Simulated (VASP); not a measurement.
A convergence study with VASP on BaTiO$_{3}$ (cubic perovskite): one setting is varied, all else stays as given below, so the limit is that of these other settings. Each run relaxes cell and ions from the cell shown.

```yaml
crystal:
  lattice:
    - [4.00000, 0.00000, 0.00000]
    - [0.00000, 4.00000, 0.00000]
    - [0.00000, 0.00000, 4.00000]
  atoms:
    - { symbol: Ba, position: [0.00000, 0.00000, 0.00000] }
    - { symbol: Ti, position: [0.50000, 0.50000, 0.50000] }
    - { symbol: O, position: [0.50000, 0.00000, 0.50000] }
    - { symbol: O, position: [0.00000, 0.50000, 0.50000] }
    - { symbol: O, position: [0.50000, 0.50000, 0.00000] }
```

The numbers are results of LDA (Ceperley-Alder, Perdew-Zunger), VASP's LDA PAW potentials (set 64) (plane waves; VASP), not measurements. The tightest run used: 700 eV cut-off, 9×9×9 Γ-centred mesh, Gaussian smearing of 0.050 eV, potentials Ba_sv Ti_sv O.

Gaps are read on the run's mesh, which can miss a band edge.

```csv
setting,relaxed volume (Å³/atom),E (eV/atom),gap on the mesh (eV),irreducible k-points
2×2×2 mesh,12.512,-8.6689,1.312,4
3×3×3 mesh,12.348,-8.8142,1.749,4
5×5×5 mesh,12.326,-8.8350,1.827,10
```

These are the cheaper rows. Estimate the results at 9×9×9 mesh, and how far the last row shown lies from them.

| quantity | tightest run | last row shown is off by |
|---|---|---|
| relaxed volume (Å³/atom) | 12.330 | -0.003 (scatter from where the relaxations stop, not a mesh error) |
| E (eV/atom) | -8.8357 | 0.0007 |
| gap on the mesh (eV) | 1.771 | 0.056 |

The compound is BaTiO3 in the cubic perovskite structure, the ideal cubic form; the compound distorts at low or room temperature.
